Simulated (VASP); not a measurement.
Given:

```
CELL_PARAMETERS angstrom
      1.81494    -3.14356     0.00000
      1.81494     3.14356     0.00000
      0.00000     0.00000     5.59080
ATOMIC_POSITIONS crystal
  Dy 0.35399 0.68733 0.25000
  Dy 0.66667 0.33333 0.75000
```

These are PBE GGA, VASP's PBE PAW potentials (set 64) (plane waves; VASP) values and carry that method's errors. Settings: 480 eV cut-off, 10×10×6 Γ-centred mesh, first-order Methfessel-Paxton smearing of 0.10 eV, potentials Dy_3.

The 4f electrons are frozen in the core of the lanthanide potential, so 4f levels, which can set the real gap, and their magnetism are missing.

Task: Give the force on each atom (eV/Å).

Result: 
| atom | Fx | Fy | Fz |
|---|---|---|---|
| Dy1 | -0.109 | -0.010 | 0.000 |
| Dy2 | 0.109 | 0.010 | 0.000 |

Task: Give the stress tensor in GPa (positive for a compressed cell).

Result: 
```
0.05  0.29  0.00
0.29  0.03  0.00
0.00  0.00  0.18
```
The pressure is its mean diagonal, 0.09 GPa.

The compound is Dy in the hcp structure. This cell was strained or had an atom moved on purpose.
